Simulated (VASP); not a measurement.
CrCuP4W2O2 (an interface model), 10 atoms in the cell. The cell holds a interface, 10 atoms: a = 6.471 Å, b = 3.122 Å, c = 7.414 Å, α = 90.28°, β = 90.66°, γ = 97.04°. The cell was built by a generator and needn't be a form met in nature.

* Program: VASP 6.6.1
* Task: single point
* Functional: LDA
* Potentials or basis: VASP PAW LDA potentials, release 64 (Cu, O, Cr_pv, P, W_sv)
* Cutoff: 520 eV
* k mesh: 3 × 6 × 3, shifted
* Occupations: fermi-dirac, width 0.1 eV
* Spin: no spin polarisation
* Dipole correction: no
* Further INCAR settings: ALGO = Fast; EDIFF = 1e-06; NBANDS = 52

Potentials or basis: VASP PAW LDA potentials, release 64 (Cu, O, Cr_pv, P, W_sv).

The run is started by

```sh
$ cat potpaw_LDA.64/Cu/POTCAR potpaw_LDA.64/O/POTCAR potpaw_LDA.64/Cr_pv/POTCAR potpaw_LDA.64/P/POTCAR potpaw_LDA.64/W_sv/POTCAR > POTCAR
$ mpirun -np 1 vasp_std > vasp.out
```

Hardware: 1 thread of Intel(R) Xeon(R) Platinum 8488C (Sapphire Rapids), with other jobs on the host.

Question: How long does it take, and how much memory?

Answer: Wall time 8 min on 1 thread of Intel(R) Xeon(R) Platinum 8488C (Sapphire Rapids) (shared host), peak memory 0.34 GiB. Counts: scf iterations 34, k points 27.
